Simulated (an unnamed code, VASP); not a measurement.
# GeS (puckered GeS monolayer) in two plane-wave programs

One calculation is typed for both programs; each brings its own data sets and cutoff. How far apart do they land?

Main program and level: unnamed code; plane waves, with VASP 6.6.1 beside it; single point at PBE with D3(BJ).

**1. Starting point**

The cell holds 4 atoms: 2 Ge and 2 S. Its edges and angles: a = 4.259 Å, b = 3.706 Å, c = 20.440 Å, α = 90.0°, β = 90.0°, γ = 90.0°. Vacuum lies along c.

**2. The unnamed code: single point, PBE with D3(BJ)**

The unnamed code runs on its default PAW (the set named soft_2) files.

A single point gives forces, pressure and levels at one fixed geometry, so differences don't come from the geometry; what else differs is listed under the comparison.

Input file input.yaml:

```yaml
crystal:
  lattice:
    - [4.2594519951, 0.0, 0.0]
    - [0.0, 3.706155804, 0.0]
    - [0.0, 0.0, 20.44]
  atoms:
    - { symbol: Ge, position: [0.0559060576, 0.0, 0.4375605203] }
    - { symbol: Ge, position: [0.5559060576, 0.5, 0.5624394797] }
    - { symbol: S, position: [0.4440939424, 0.5, 0.4466891669] }
    - { symbol: S, position: [0.9440939424, 0.0, 0.5533108331] }
hamiltonian:
  xc: pbe
  pseudopotentials: { kind: paw }
  dispersion: d3bj
kpoints:
  mp_grid: { grid: [8, 8, 1] }
scf:
  occupations: { method: fermi_dirac, width: 0.05 }
  n_extra_bands: 5
efield:
  axis: 3
  dipole_correction: true
  ramp_width: 0.04
output:
  forces: true
  eigenvalues: true
```

Started as:

```console
$ dft run input.yaml --threads 2 --pin off --max-ram 4608MiB --backend cpu --events-out ev --progress --plain --runs-dir out
```

Numbers of over 12 decimals in the logs are rounded to 6 here.

The log of the run:

```text
scf.n_extra_bands = 5 over 20 filled bands (N_el = 40.0): the run solves 25 bands
Engine: dft, aarch64-unknown-linux-gnu
Pseudopotentials: kind: paw
Pseudopotential: Ge, paw, valence charge 14, recommended cutoff 420 eV (normal), Ge.paw
Pseudopotential: S, paw, valence charge 6, recommended cutoff 420 eV (normal), S.paw
Functional definition: PBE
  parameter kappa = 0.804
  parameter beta = 0.066725
  exchange = pbe_x(kappa = kappa, mu = beta*pi^2/3)
  correlation = pbe_c(beta = beta)
Crystal: 4 atoms, lattice volume = 322.670 Å³
Basis set: ecut = 420 eV, 6303 PW (Γ), exchange–correlation on 60×50×288 points (8 copies of the dense FFT grid, shifted against one another)
Bands: 25, of which v1, the nominal top of the filled ones, is band 20 counted from 1 (19 counted from 0)
Symmetry: 2 space group operations
k-points: 25 of 64 (time reversal used)
Non-local potential: Ge, projectors of the file, l = 0: 2, l = 1: 2, l = 2: 3, l = 3: 1
Non-local potential: S, projectors of the file, l = 0: 2, l = 1: 2, l = 2: 2
PAW form: soft (Blöchl's): semilocal exchange-correlation on the pseudo side does not see the compensation charge
PAW one-centre angular grid: Ge, 590 points (default); XC on 64 Gauss nodes
PAW one-centre angular grid: S, 110 points (default); XC on 64 Gauss nodes
Initial density: superposition of atomic densities (neutral atoms: chi_scale 0, normalization atom), corrected by the library's trained network
Initial wavefunctions: pseudopotential atomic-orbital guess
Functional: x = pbe(κ = 0.804, μ = 0.219515), c = pbe(β = 0.066725)
SCF iter   1: F=—  HF=-10395.907058 eV  |F-HF|=—  |Δ(HF+E_count)|=         —  Δρ=1.23e-3  dr2=1.00e-2  ethr=1.77e-3  p=-0.000 e·Å  D=-2.58e-14 V/Å  ΔV_dip=0.00 eV  dr2_dipole=1.24e-11  V_vac-E_F(+/−)=4.26/4.26 eV  ⟨swp⟩=6.8  Hψ=3125  notcnv=0
efield: sawtooth ramp at fractional position 0.9800 (placed from the atoms, in the widest stretch of the axis that holds none; the zero of the levels goes with the place), width 0.0400; the density the first Hamiltonian is built on has a dipole p = -0.000 e·Å; the dipole correction subtracts the counter field D = -2.58e-14 V/Å, which shifts the + side's vacuum level by +0.00 eV against the − side's; the planar-averaged density in the ramp window peaks in size at 3.4e-6 e/Å³
preconditioner: auto → Resta (q_TF=auto, 1.927 Å⁻¹)  ε∞=2.1  [insulator: Δε(μ)=1.575 eV  Ē_g=8.964 eV  σ=0.050 eV  W_gap=1.00  n_scr=40 (ndim 8)  ℏωp=9.2 eV  f_vac=0.687  D(μ)=0.00/eV (n_scr^D=0)  ε∞_Penn≈2.1  vacuum switching on, ρ_ref=5.8e-3 e/Å³]
SCF iter   2: F=—  HF=-10395.905401 eV  |F-HF|=—  |Δ(HF+E_count)|=   1.66e-3  Δρ=5.33e-4  dr2=1.77e-3  ethr=2.50e-5  p=-0.000 e·Å  D=-7.14e-7 V/Å  ΔV_dip=0.00 eV  dr2_dipole=6.22e-11  V_vac-E_F(+/−)=4.17/4.17 eV  ⟨swp⟩=2.7  Hψ=1270  notcnv=0  defer=7
SCF iter   3: F=—  HF=-10395.905715 eV  |F-HF|=—  |Δ(HF+E_count)|=   3.13e-4  Δρ=1.52e-4  dr2=1.51e-4  ethr=4.43e-6  p=0.000 e·Å  D=3.75e-6 V/Å  ΔV_dip=-0.00 eV  dr2_dipole=1.52e-9  V_vac-E_F(+/−)=4.09/4.09 eV  ⟨swp⟩=2.6  Hψ=1013  notcnv=0  defer=7
SCF iter   4: F=—  HF=-10395.905743 eV  |F-HF|=—  |Δ(HF+E_count)|=   2.86e-5  Δρ=5.84e-5  dr2=1.51e-5  ethr=3.77e-7  p=-0.000 e·Å  D=-1.39e-5 V/Å  ΔV_dip=0.00 eV  dr2_dipole=1.28e-8  V_vac-E_F(+/−)=4.06/4.06 eV  ⟨swp⟩=2.0  Hψ=1129  notcnv=0  defer=7
SCF iter   5: F=—  HF=-10395.905653 eV  |F-HF|=—  |Δ(HF+E_count)|=   8.99e-5  Δρ=2.49e-5  dr2=1.94e-6  ethr=3.77e-8  p=0.000 e·Å  D=1.72e-5 V/Å  ΔV_dip=-0.00 eV  dr2_dipole=2.09e-8  V_vac-E_F(+/−)=4.06/4.06 eV  ⟨swp⟩=2.0  Hψ=1111  notcnv=0  defer=7
SCF iter   6: F=—  HF=-10395.905654 eV  |F-HF|=—  |Δ(HF+E_count)|=   5.46e-7  Δρ=8.68e-6  dr2=7.06e-7  ethr=4.85e-9  p=-0.000 e·Å  D=-4.28e-5 V/Å  ΔV_dip=0.00 eV  dr2_dipole=1.25e-7  V_vac-E_F(+/−)=4.06/4.06 eV  ⟨swp⟩=2.0  Hψ=819  notcnv=0  defer=7
SCF iter   7: F=—  HF=-10395.905654 eV  |F-HF|=—  |Δ(HF+E_count)|=   1.52e-7  Δρ=4.38e-6  dr2=4.57e-7  ethr=1.76e-9  p=0.000 e·Å  D=4.16e-5 V/Å  ΔV_dip=-0.00 eV  dr2_dipole=1.17e-7  V_vac-E_F(+/−)=4.06/4.06 eV  ⟨swp⟩=2.0  Hψ=754  notcnv=0  defer=7
SCF iter   8: F=-10395.905654 eV  HF=-10395.905654 eV  |F-HF|=1.64e-8  |Δ(HF+E_count)|=   4.88e-8  Δρ=1.47e-6  dr2=2.32e-8  ethr=2.50e-10  p=0.000 e·Å  D=8.76e-6 V/Å  ΔV_dip=-0.00 eV  dr2_dipole=5.14e-9  V_vac-E_F(+/−)=4.06/4.06 eV  ⟨swp⟩=7.6  Hψ=2650  notcnv=0
SCF 1 converged in 8 iterations: F = -10395.905654 eV  dr2 = 2.32e-8
  greatest PAW one-centre occupation: 0.998 electrons in one spin orbital (limit 2), on the Ge atom at site 0 (counted from 0), in its partial waves of l = 2
SCF converged after 8 iterations
Free energy (F): -10395.905654 eV
Harris-Foulkes:  -10395.905654 eV  (|F-HF|=1.64e-8)
Internal energy: -10395.905654 eV  (E = F + TS)
E sigma→0 (E₀):  -10395.905654 eV
Entropy (-TS):   -0.000000 eV (-0.000 meV/atom)
Fermi energy:    -0.929400 eV
Dipole field:    D = -0.000067 V/Å  (p = -0.000120 e·Å, saw-weighted, corrected)
Work function:   Φ+ = 4.0578 eV   Φ− = 4.0565 eV
Levels:          The Fermi level and band energies are counted from a zero that moves with the ramp; work functions are not
--- Per-component energies (eV) ---
  E_band       = -663.253372
  E_kinetic    = 430.727496
  E_local      = -24138.504132  (includes V_loc(G=0)·N_el)
  E_nonlocal   = 885.300187
  E_hartree    = 11538.731640
  E_xc         = -343.801659
  E_vxc        = -301.383238  (∫ρ·V_xc dr)
  E_paw        = -5230.095131  (= ΣΔE_a)
  E_vpaw       = -616.859922  (= ΣTr[D̂ρ^β])
  E_aug_tail   = 0.000606  (compensation charges beyond the density's cutoff)
  E_efield     = 0.000000  (sawtooth field / dipole correction)
  E_vefield    = 0.000000  (∫n·V_field dr)
  E_ewald      = 6462.617192
  E_disp       = -0.881854  (pairwise vdW)
  E_smearing   = -0.000000  (= −TS)
  E_closure    = -0.000000  (closes the sum)
  Σ components = -10395.905654   (vs F -10395.905654, Δ=0.00e0)
--- Forces (eV/Å), atoms counted from 1 ---
  atom   1  Ge     0.03011846     0.00000000     0.05149052
  atom   2  Ge     0.03012691     0.00000000    -0.05162572
  atom   3  S     -0.03010134     0.00000000     0.04287879
  atom   4  S     -0.03014443     0.00000000    -0.04270854
  max |Σ_I F_I| component: 3.50e-5 eV/Å
--- Band table (eV; the first three rows and the last of 25) ---
  k-point 0: bands = [... 16 lower, -4.8522, -3.4688, -3.4136, -1.8883, -0.0576, 1.1941, 1.8997, 2.5550, ... 1 higher]
  k-point 1: bands = [... 16 lower, -4.9058, -3.6676, -3.1187, -1.9741, 0.0633, 1.5843, 1.7514, 2.3199, ... 1 higher]
  k-point 2: bands = [... 16 lower, -4.6772, -3.7166, -2.7563, -2.2655, 0.4417, 0.5108, 1.6175, 1.9508, ... 1 higher]
  k-point 24: bands = [... 16 lower, -5.4386, -5.4386, -3.1876, -3.1875, 1.8386, 1.8386, 3.2162, 3.2162, ... 1 higher]
```

Wall time 12 s (2 threads of Arm Neoverse V1, shared host); peak memory 0.53 GiB; 24 s of CPU time.

In the SCF lines HF is the Harris–Foulkes energy and dr2 the Hartree energy of the density residual, in eV; the loop may stop once dr2 is under the threshold and the program's other checks hold. Hψ counts applications of the Hamiltonian.

**3. VASP: single point, PBE with D3(BJ)**

The same cell, functional, mesh and smearing now go to VASP, with its own data sets and cutoff.

Lines of VASP's logs that name or quote its potential files are left out.

Input file INCAR:

```
SYSTEM = GeS
PREC = Normal
ENCUT = 340
EDIFF = 1E-06
NELM = 120
ISMEAR = -1
SIGMA = 0.05
LREAL = .FALSE.
ALGO = Fast
GGA = PE
IVDW = 12
NBANDS = 24
LORBIT = 11
LWAVE = .FALSE.
LCHARG = .TRUE.
IDIPOL = 3
LDIPOL = .TRUE.
DIPOL = 0.5 0.5 0.5
LVHAR = .TRUE.
LVACPOTAV = .TRUE.
LELF = .TRUE.
NEDOS = 1500
```

Input file POSCAR:

```
GeS
1.0
    4.2594519951      0.0000000000      0.0000000000
    0.0000000000      3.7061558040      0.0000000000
    0.0000000000      0.0000000000     20.4400000000
Ge S
2 2
Direct
    0.0559060576      0.0000000000      0.4375605203
    0.5559060576      0.5000000000      0.5624394797
    0.4440939424      0.5000000000      0.4466891669
    0.9440939424      0.0000000000      0.5533108331
```

Input file KPOINTS:

```
Automatic mesh
0
Gamma
8 8 1
0 0 0
```

PAW data sets: Ge and S (PBE family, release 64).

Started as:

```console
$ mpirun -np 2 vasp_std
```

The log of the run:

```text
[banner, memory and clock lines left out]
running    2 mpi-ranks, on    1 nodes
 distrk:  each k-point on    2 cores,    1 groups
 distr:  one band on    1 cores,    2 groups

 POSCAR found type information on POSCAR GeS
 POSCAR found :  2 types and       4 ions
 LDA part: xc-table for (Slater+PW92), standard interpolation
 POSCAR, INCAR and KPOINTS ok, starting setup
 FFT: planning ... GRIDC
 FFT: planning ... GRID_SOFT
 FFT: planning ... GRID
 WAVECAR not read
 entering main loop
       N       E                     dE             d eps       ncg     rms          rms(c)
DAV:   1     0.106747709227E+03    0.10675E+03   -0.48458E+03  1200   0.418E+02
DAV:   2    -0.260892260083E+01   -0.10936E+03   -0.10209E+03  1688   0.104E+02
DAV:   3    -0.182383741012E+02   -0.15629E+02   -0.15412E+02  1592   0.429E+01
DAV:   4    -0.186655755923E+02   -0.42720E+00   -0.42681E+00  1488   0.877E+00
DAV:   5    -0.186746623958E+02   -0.90868E-02   -0.90865E-02  1704   0.124E+00    0.875E+00
RMM:   6    -0.181842507761E+02    0.49041E+00   -0.64296E-01  1482   0.241E+00    0.576E+00
RMM:   7    -0.181610785778E+02    0.23172E-01   -0.22982E-01  1551   0.163E+00    0.140E+00
RMM:   8    -0.181451522840E+02    0.15926E-01   -0.30230E-02  1533   0.684E-01    0.176E-01
RMM:   9    -0.181434069223E+02    0.17454E-02   -0.29875E-03  1636   0.266E-01    0.845E-02
RMM:  10    -0.181422744689E+02    0.11325E-02   -0.15856E-03  1589   0.150E-01    0.635E-02
RMM:  11    -0.181423748473E+02   -0.10038E-03   -0.42211E-04  1643   0.821E-02    0.674E-02
RMM:  12    -0.181429424642E+02   -0.56762E-03   -0.32148E-04  1614   0.593E-02    0.521E-02
RMM:  13    -0.181433157184E+02   -0.37325E-03   -0.66636E-05  1682   0.318E-02    0.270E-02
RMM:  14    -0.181436045924E+02   -0.28887E-03   -0.33707E-05  1683   0.192E-02    0.417E-03
RMM:  15    -0.181437468036E+02   -0.14221E-03   -0.84092E-06  1626   0.102E-02    0.311E-03
RMM:  16    -0.181438006272E+02   -0.53824E-04   -0.60888E-06  1590   0.727E-03    0.338E-03
RMM:  17    -0.181438219972E+02   -0.21370E-04   -0.17740E-06  1474   0.389E-03    0.323E-03
RMM:  18    -0.181438401854E+02   -0.18188E-04   -0.12314E-06  1480   0.316E-03    0.269E-03
RMM:  19    -0.181438468730E+02   -0.66876E-05   -0.22606E-07  1398   0.156E-03    0.128E-03
RMM:  20    -0.181438508086E+02   -0.39356E-05   -0.60965E-08  1254   0.878E-04    0.513E-04
RMM:  21    -0.181438526357E+02   -0.18271E-05   -0.43140E-08  1247   0.858E-04    0.192E-04
RMM:  22    -0.181438528244E+02   -0.18871E-06   -0.18916E-09  1022   0.569E-04
|                                                                             |
|           W    W    AA    RRRRR   N    N  II  N    N   GGGG   !!!           |
|           W    W   A  A   R    R  NN   N  II  NN   N  G    G  !!!           |
|           W    W  A    A  R    R  N N  N  II  N N  N  G       !!!           |
|           W WW W  AAAAAA  RRRRR   N  N N  II  N  N N  G  GGG   !            |
|           WW  WW  A    A  R   R   N   NN  II  N   NN  G    G                |
|           W    W  A    A  R    R  N    N  II  N    N   GGGG   !!!           |
|                                                                             |
|     Did not find any points to average over, which means that no vacuum     |
|     field-free region was found. Please increase the size of  your cell     |
|     in the dimension of the dipole correction to obtain accurate            |
|     workfunction values.                                                    |
|                                                                             |

   1 F= -.19025632E+02 E0= -.19025632E+02  d E =-.174118E-07
```

Hardware: 2 MPI ranks of Intel Xeon Platinum 8559C (Emerald Rapids), shared host.

Parts of OUTCAR (step 3):

```text
ion  position               nearest neighbor table
   1  0.056  0.000  0.438-   4 2.41   3 2.49   3 2.49
   2  0.556  0.500  0.562-   3 2.41   4 2.49   4 2.49
   3  0.444  0.500  0.447-   2 2.41   1 2.49   1 2.49
   4  0.944  0.000  0.553-   1 2.41   2 2.49   2 2.49

  LATTYP: Found a simple orthorhombic cell.
 ALAT       =     3.7061558040
 B/A-ratio  =     1.1492911309
 C/A-ratio  =     5.5151486017

 Subroutine GETGRP returns: Found  4 space group operations
 (whereof  2 operations were pure point group operations)

The static configuration has the point symmetry C_1h.
 The point group associated with its full space group is C_2v.

 Found     25 irreducible k-points:

   k-points           NKPTS =     25   k-points in BZ     NKDIM =     25   number of bands    NBANDS=     24

   dimension x,y,z NGX =    20 NGY =   18 NGZ =   96
   dimension x,y,z NGXF=    40 NGYF=   36 NGZF=  192

   ENCUT  =  340.0 eV  24.99 Ry    5.00 a.u.   6.40  5.57 30.73*2*pi/ulx,y,z

   NELECT =      20.0000    total number of electrons

 k-points in reciprocal lattice and weights: Automatic mesh
   0.00000000  0.00000000  0.00000000       0.016
   0.12500000  0.00000000  0.00000000       0.031
   0.25000000  0.00000000  0.00000000       0.031
   0.37500000  0.00000000  0.00000000       0.031
   0.50000000  0.00000000  0.00000000       0.016
   0.00000000  0.12500000  0.00000000       0.031
   0.12500000  0.12500000  0.00000000       0.062
   0.25000000  0.12500000  0.00000000       0.062
   0.37500000  0.12500000  0.00000000       0.062
[...]
0.37500000  0.50000000  0.00000000       0.031
   0.50000000  0.50000000  0.00000000       0.016

 dipolmoment           0.000000      0.000000      0.000000 electrons x Angstroem

 average (electrostatic) potential at core
       1 -39.0085       2 -39.0085       3 -93.8616       4 -93.8616

 E-fermi :  -1.7568

 k-point     1 :       0.0000    0.0000    0.0000
  band No.  band energies     occupation
    ...
      6      -6.1661      2.00000
      7      -5.6959      2.00000
      8      -4.2986      2.00000
      9      -4.2545      2.00000
     10      -2.7142      2.00000
     11      -0.8899      0.00000
     12       0.3499      0.00000
     13       1.0570      0.00000
     14       1.7240      0.00000
     15       1.9235      0.00000
    ...

 k-point     2 :       0.1250    0.0000    0.0000
  band No.  band energies     occupation
    ...
      6      -5.8667      2.00000
      7      -5.6130      2.00000
      8      -4.2453      2.00000
      9      -3.8908      2.00000
     10      -2.9085      2.00000
     11      -0.7433      0.00000
     12       0.4754      0.00000
     13       0.6890      0.00000
     14       1.5923      0.00000
     15       1.8420      0.00000
    ...

 k-point     3 :       0.2500    0.0000    0.0000
  band No.  band energies     occupation
    ...
      6      -5.3768      2.00000
      7      -5.2249      2.00000
      8      -4.2555      2.00000
      9      -3.3399      2.00000
     10      -3.0745      2.00000
     11      -0.3614      0.00000
     12      -0.1243      0.00000
     13       0.6473      0.00000
     14       1.0036      0.00000
     15       2.1110      0.00000
    ...

 Edisp (eV)   -0.88178

  Total      -0.00557     0.00127     0.01695     0.00000     0.00000     0.00000
  in kB      -0.02767     0.00628     0.08415     0.00000     0.00000     0.00000
  external pressure =        0.02 kB  Pullay stress =        0.00 kB

  energy-cutoff  :      340.00
  volume of cell :      322.67
      direct lattice vectors                 reciprocal lattice vectors
     4.259451995  0.000000000  0.000000000     0.234771985  0.000000000  0.000000000
     0.000000000  3.706155804  0.000000000     0.000000000  0.269821360  0.000000000
     0.000000000  0.000000000 20.440000000     0.000000000  0.000000000  0.048923679

 POSITION                                       TOTAL-FORCE (eV/Angst)
 -----------------------------------------------------------------------------------
      0.23813      0.00000      8.94374        -0.012589      0.000000     -0.006890
      2.36786      1.85308     11.49626        -0.012589      0.000000      0.006890
      1.89160      1.85308      9.13033         0.012589      0.000000     -0.011175
      4.02132      0.00000     11.30967         0.012589      0.000000      0.011175
 -----------------------------------------------------------------------------------
    total drift:                               -0.002235      0.000000      0.000001

  FREE ENERGIE OF THE ION-ELECTRON SYSTEM (eV)
  ---------------------------------------------------
  free  energy   TOTEN  =       -19.0256322113 eV

  energy  without entropy=      -19.0256321939  energy(sigma->0) =      -19.02563220

 vacuum level on the upper side and lower side of the slab         2.293         2.293

 total charge
# of ion       s       p       d       tot
------------------------------------------
    1        1.321   0.784   0.066   2.171
    2        1.321   0.784   0.066   2.171
    3        1.353   2.340   0.000   3.693
    4        1.353   2.340   0.000   3.693
--------------------------------------------------
tot          5.349   6.248   0.131  11.727

[... 3 further parts left out ...]
```

The data set Ge keeps the semicore shell frozen, which is cheaper and a little less accurate.

**4. Differences**

Known differences besides the PAW data sets themselves: the data sets hold 40 valence electrons in the unnamed code (default PAW (the set named soft_2) files) and 20 in VASP; the cutoff is 420 eV in the unnamed code and 340 eV in VASP (PREC = Normal); VASP leaves aspherical gradient terms in its spheres out (LASPH is not set), the unnamed code keeps them. Total energies have different zeros and are not compared.

Compared:

```
              quantity  unnamed  VASP  difference
gap on the k mesh (eV)   1.577  1.570      +0.007
```

At this near-relaxed geometry the largest component of a force difference is 59 meV/Å.

**5. Further runs**

The difference is large enough to ask for its cause, so further runs change the set-up of one program at a time, as the table lists.

```
                                        run  r.m.s. force difference (meV/Å)
                                   as above                               41
   unnamed's larger PAW set (cutoff 580 eV)                               41
norm-conserving potentials (cutoff 1061 eV)                               38
```

Wall times of the further runs, in the table's order: the unnamed code 24 s and the unnamed code 53 s, on 2 threads of Arm Neoverse V1, shared host.

**6. Summary of results**

- r.m.s. force difference (single point, PBE with D3(BJ)): 41 meV/Å

In words: The r.m.s. force difference is 41 meV/Å (single point, PBE with D3(BJ)), beyond the 12 meV/Å picked in this series as the mark of a large difference. For single point, PBE with D3(BJ): no further run halves the r.m.s. force difference; only the unnamed code's side was varied, and the unnamed code's runs with other potentials lie closer to each other than to VASP, which for this quantity points to VASP's side; this was not tested here. How closely two codes agree says nothing of how well the functional describes the real material.

[Lines on the potential files, build, host, timing and source positions are cut from VASP's logs without a mark.]

[Logs are printed without paths, hosts, clocks, repeated set-up lines and the standing remarks that a program may print on its own settings, such as how far it seeks lower states.]

[Hosts, paths, dates, database ids (printed as entryN), source tags and the programs' standing remarks are cut or masked in the printed files.]
